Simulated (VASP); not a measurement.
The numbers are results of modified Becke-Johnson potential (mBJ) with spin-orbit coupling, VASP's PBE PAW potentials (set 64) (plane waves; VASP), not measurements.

Input for VASP

**KPOINTS_OPT**
```
k-points along high-symmetry lines
15
Line-mode
Reciprocal
  0.000000   0.000000   0.000000 ! GAMMA
  0.500000   0.500000   0.000000 ! S

  0.000000   0.000000   0.000000 ! GAMMA
  0.000000   0.000000   0.500000 ! Z

  0.000000   0.000000   0.000000 ! GAMMA
  0.500000   0.000000   0.000000 ! X

  0.000000   0.000000   0.000000 ! GAMMA
  0.000000   0.500000   0.000000 ! Y

  0.000000   0.000000   0.000000 ! GAMMA
  0.500000   0.000000   0.500000 ! U

  0.000000   0.000000   0.000000 ! GAMMA
  0.000000   0.500000   0.500000 ! T

  0.500000   0.500000   0.000000 ! S
  0.500000   0.500000   0.500000 ! R

  0.000000   0.000000   0.500000 ! Z
  0.500000   0.500000   0.500000 ! R
```

KPOINTS:
```
K-points
0
G
4 5 5
0 0 0
```

**INCAR**
```
SYSTEM = Sn
PREC = Accurate
ENCUT = 400
EDIFF = 1E-6
NELM = 200
ALGO = Normal
LREAL = .FALSE.
LASPH = .TRUE.
ISMEAR = 0
SIGMA = 0.05
METAGGA = MBJ
LMIXTAU = .TRUE.
LMAXMIX = 4
LWAVE = .FALSE.
LCHARG = .FALSE.
LORBIT = 11
ISIF = 0
LSORBIT = .TRUE.
MAGMOM = 0 0 0 0 0 0 0 0 0 0 0 0
GGA_COMPAT = .FALSE.
```

File POSCAR:
```
Sn
6.1198380
  1.0000000481   0.0000000000   0.0000000000
  0.0000000000   0.7472843625   0.0000000000
  0.0000000000   0.0000000000   0.7850901335
Sn
4
Cartesian
  0.0055360757   0.0000000000   0.0000000000
  0.2444639363   0.0000000000   0.3925450667
  0.5055360997   0.3736421812   0.3925450667
  0.7444639604   0.3736421812   0.0000000000
```

POTCAR, in this order: Sn_d (PBE.64 set). Program: vasp_ncl.

Output of the run:

**OSZICAR**
```
       N       E                     dE             d eps       ncg     rms          rms(c)
DAV:   1     0.179002203776E+04    0.17900E+04   -0.23518E+04  3676   0.213E+03
DAV:   2     0.127490638108E+04   -0.51512E+03   -0.50530E+03  3564   0.605E+02
DAV:   3     0.118038738812E+04   -0.94519E+02   -0.91125E+02  3944   0.224E+02
DAV:   4     0.117452298460E+04   -0.58644E+01   -0.58041E+01  4054   0.638E+01
DAV:   5     0.117426392353E+04   -0.25906E+00   -0.25880E+00  5202   0.118E+01    0.892E+00
DAV:   6     0.117499349774E+04    0.72957E+00   -0.11046E+01  3702   0.269E+01    0.525E+00
DAV:   7     0.117429462974E+04   -0.69887E+00   -0.52111E+01  3952   0.490E+01    0.371E+00
DAV:   8     0.117635158965E+04    0.20570E+01   -0.16331E+01  3588   0.297E+01    0.118E+00
DAV:   9     0.117481060453E+04   -0.15410E+01   -0.51449E+00  3858   0.832E+00    0.220E+00
DAV:  10     0.117475828764E+04   -0.52317E-01   -0.19839E-01  5072   0.231E+00    0.244E+00
DAV:  11     0.117307266015E+04   -0.16856E+01   -0.19786E+00  3780   0.564E+00    0.351E+00
DAV:  12     0.117605655027E+04    0.29839E+01   -0.13642E+01  3834   0.222E+01    0.206E+00
DAV:  13     0.117601075115E+04   -0.45799E-01   -0.11117E+00  3570   0.592E+00    0.312E+00
DAV:  14     0.117604383956E+04    0.33088E-01   -0.76321E-02  5528   0.112E+00    0.360E+00
DAV:  15     0.117602177930E+04   -0.22060E-01   -0.42066E-03  4184   0.744E-01    0.349E+00
DAV:  16     0.117606564760E+04    0.43868E-01   -0.44514E-03  3894   0.589E-01    0.359E+00
DAV:  17     0.117640905511E+04    0.34341E+00   -0.11105E+00  4224   0.118E+01    0.642E+00
DAV:  18     0.117643691603E+04    0.27861E-01   -0.62398E-02  3910   0.237E+00    0.646E+00
DAV:  19     0.117643025777E+04   -0.66583E-02   -0.38347E-01  3674   0.585E+00    0.526E+00
DAV:  20     0.117622795669E+04   -0.20230E+00   -0.16932E-01  3600   0.210E+00    0.441E+00
DAV:  21     0.117618315181E+04   -0.44805E-01   -0.11900E-01  4268   0.345E+00    0.369E+00
DAV:  22     0.117615270585E+04   -0.30446E-01   -0.10598E-02  3874   0.720E-01    0.350E+00
DAV:  23     0.117616398701E+04    0.11281E-01   -0.57262E-03  4278   0.696E-01    0.333E+00
DAV:  24     0.117624006835E+04    0.76081E-01   -0.12398E-02  4582   0.123E+00    0.271E+00
DAV:  25     0.117639844850E+04    0.15838E+00   -0.12344E-01  4432   0.405E+00    0.107E+00
DAV:  26     0.117630950958E+04   -0.88939E-01   -0.11577E-01  4800   0.428E+00    0.537E-01
DAV:  27     0.117628976239E+04   -0.19747E-01   -0.23074E-02  3898   0.125E+00    0.407E-01
DAV:  28     0.117632715799E+04    0.37396E-01   -0.86224E-03  3590   0.507E-01    0.278E-01
DAV:  29     0.117631298363E+04   -0.14174E-01   -0.10448E-02  3870   0.541E-01    0.247E-01
DAV:  30     0.117630643004E+04   -0.65536E-02   -0.10358E-02  3744   0.678E-01    0.475E-02
DAV:  31     0.117630810612E+04    0.16761E-02   -0.20536E-03  4154   0.347E-01    0.288E-02
DAV:  32     0.117630389481E+04   -0.42113E-02   -0.74446E-05  4318   0.583E-02    0.214E-02
DAV:  33     0.117629947543E+04   -0.44194E-02   -0.60623E-05  3178   0.261E-02    0.199E-02
DAV:  34     0.117629389198E+04   -0.55835E-02   -0.49701E-05  3872   0.486E-02    0.109E-02
DAV:  35     0.117629376436E+04   -0.12762E-03   -0.94944E-06  3506   0.257E-02    0.917E-03
DAV:  36     0.117629508891E+04    0.13245E-02   -0.47609E-06  2574   0.988E-03    0.551E-03
DAV:  37     0.117629418856E+04   -0.90035E-03   -0.70191E-06  2772   0.106E-02    0.366E-03
DAV:  38     0.117629341072E+04   -0.77783E-03   -0.30322E-06  2836   0.743E-03    0.187E-03
DAV:  39     0.117629382052E+04    0.40980E-03   -0.10257E-06  2086   0.129E-02    0.592E-04
DAV:  40     0.117629396910E+04    0.14858E-03   -0.12342E-07  1850   0.264E-03    0.499E-04
DAV:  41     0.117629377494E+04   -0.19417E-03   -0.72351E-08  1836   0.157E-03    0.593E-04
DAV:  42     0.117629380288E+04    0.27940E-04   -0.12901E-07  1818   0.158E-03    0.587E-04
DAV:  43     0.117629385376E+04    0.50882E-04   -0.25809E-08  1806   0.965E-04    0.276E-04
DAV:  44     0.117629387151E+04    0.17755E-04   -0.18088E-08  1806   0.701E-04    0.153E-04
DAV:  45     0.117629392962E+04    0.58113E-04   -0.77332E-09  1806   0.462E-04    0.154E-04
DAV:  46     0.117629397968E+04    0.50056E-04   -0.30237E-09  1806   0.333E-04    0.779E-05
DAV:  47     0.117629398421E+04    0.45328E-05   -0.26319E-09  1806   0.273E-04    0.359E-05
DAV:  48     0.117629398668E+04    0.24655E-05   -0.81769E-10  1806   0.185E-04    0.214E-05
DAV:  49     0.117629399407E+04    0.73902E-05   -0.50331E-10  1806   0.151E-04    0.191E-05
DAV:  50     0.117629398663E+04   -0.74413E-05   -0.22243E-10  1806   0.989E-05    0.102E-05
DAV:  51     0.117629398654E+04   -0.92218E-07   -0.72894E-11  1806   0.848E-05
   1 F= 0.11762940E+04 E0= 0.11762940E+04  d E =-.287824E-04  mag=     0.0000     0.0000     0.0000
       N       E                     dE             ncg
       N       E                     dE             ncg
       N       E                     dE             ncg
       N       E                     dE             ncg
       N       E                     dE             ncg
```

File OUTCAR:
```
------------------------ aborting loop because EDIFF is reached ----------------------------------------
  volume of cell :      134.47
      direct lattice vectors                 reciprocal lattice vectors
     6.119838294  0.000000000  0.000000000     0.163403010  0.000000000  0.000000000
     0.000000000  4.573259238  0.000000000     0.000000000  0.218662435  0.000000000
     0.000000000  0.000000000  4.804624432     0.000000000  0.000000000  0.208132813
 POSITION                                       TOTAL-FORCE (eV/Angst)
 -----------------------------------------------------------------------------------
      0.03388      0.00000      0.00000        -0.261546      0.000000      0.000000
      1.49608      0.00000      2.40231         0.261546     -0.000000      0.000000
      3.09380      2.28663      2.40231        -0.261546     -0.000000      0.000000
      4.55600      2.28663      0.00000         0.261546     -0.000000      0.000000
 -----------------------------------------------------------------------------------
    total drift:                               -0.000000      0.000000      0.000000
  FREE ENERGIE OF THE ION-ELECTRON SYSTEM (eV)
  ---------------------------------------------------
  free  energy   TOTEN  =      1176.2939865364 eV

  energy  without entropy=     1176.2940153188  energy(sigma->0) =     1176.29400093

     CMBJ =    1.0000

     CMBJA=   -0.0120

     CMBJB=    1.0230

     CMBJE=    0.5000

    CMBJ =    1.1954

 total charge

# of ion       s       p       d       tot
------------------------------------------
    1        1.033   1.261   9.970  12.264
    2        1.033   1.261   9.970  12.264
    3        1.033   1.261   9.970  12.264
    4        1.033   1.261   9.970  12.264
--------------------------------------------------
tot          4.131   5.043  39.882  49.055

 magnetization (x)

# of ion       s       p       d       tot
------------------------------------------
    1        0.000   0.000   0.000   0.000
    2       -0.000   0.000  -0.000  -0.000
    3       -0.000   0.000   0.000  -0.000
    4       -0.000   0.000  -0.000  -0.000
--------------------------------------------------
tot         -0.000   0.000  -0.000  -0.000

 magnetization (y)

# of ion       s       p       d       tot
------------------------------------------
    1        0.000   0.000   0.000   0.000
    2       -0.000   0.000   0.000  -0.000
    3        0.000   0.000   0.000   0.000
    4       -0.000   0.000   0.000  -0.000
--------------------------------------------------
tot         -0.000   0.000   0.000  -0.000

 magnetization (z)

# of ion       s       p       d       tot
------------------------------------------
    1        0.000   0.000   0.000   0.000
    2        0.000   0.000  -0.000   0.000
    3        0.000   0.000   0.000   0.000
    4        0.000   0.000  -0.000   0.000
--------------------------------------------------
tot          0.000   0.000  -0.000   0.000

 Ion:    1  E_soc:     -0.1088648

 Ion:    2  E_soc:     -0.1088648

 Ion:    3  E_soc:     -0.1088648

 Ion:    4  E_soc:     -0.1088648
```
(Selected blocks of OUTCAR.)

### OUTCAR
```
 val. band max:        5.9378332605   @ k =   0.0000   0.0000   0.0000

 cond. band min:       6.1287411038   @ k =   0.5000   0.4000   0.0000


 Fermi energy:         6.0251359113

 k-point     1 :       0.0000    0.0000    0.0000
  band No.  band energies     occupation
      1     -16.8905      1.00000
      2     -16.8905      1.00000
      3     -16.8851      1.00000
      4     -16.8851      1.00000
      5     -16.8790      1.00000
      6     -16.8790      1.00000
      7     -16.8704      1.00000
      8     -16.8704      1.00000
      9     -16.7859      1.00000
     10     -16.7859      1.00000
     11     -16.7791      1.00000
     12     -16.7791      1.00000
     13     -16.7777      1.00000
     14     -16.7777      1.00000
     15     -16.7720      1.00000
     16     -16.7720      1.00000
     17     -15.9840      1.00000
     18     -15.9840      1.00000
     19     -15.8617      1.00000
     20     -15.8617      1.00000
     21     -15.8599      1.00000
     22     -15.8599      1.00000
     23     -15.7774      1.00000
     24     -15.7774      1.00000
     25     -15.7721      1.00000
     26     -15.7721      1.00000
     27     -15.7594      1.00000
     28     -15.7594      1.00000
     29     -15.7388      1.00000
     30     -15.7388      1.00000
     31     -15.7217      1.00000
     32     -15.7217      1.00000
     33     -15.6794      1.00000
     34     -15.6794      1.00000
     35     -15.6355      1.00000
     36     -15.6355      1.00000
     37     -15.6229      1.00000
     38     -15.6229      1.00000
     39     -15.5998      1.00000
     40     -15.5998      1.00000
     41      -4.8002      1.00000
     42      -4.8002      1.00000
     43      -1.5347      1.00000
     44      -1.5347      1.00000
     45      -1.3976      1.00000
     46      -1.3976      1.00000
     47       2.8068      1.00000
     48       2.8068      1.00000
     49       3.2750      1.00000
     50       3.2750      1.00000
     51       5.2866      1.00000
...
```

mBJ is a potential without an energy functional, so only the levels count. The band edges printed above are those of the 4×5×5 mesh alone, and the gap between them is not real: with the k-points along the high-symmetry lines included, the bands overlap and the cell is a metal.

The compound is Sn in the diamond structure, grey tin, stable below 13 °C. This cell is a strained (110) film of orthorhombic symmetry (Imma), compressed unequally in its plane: its edges are 6.120, 4.573 and 4.805 Å, against 6.489, 4.588 and 4.588 Å for the same cell of the cubic crystal.
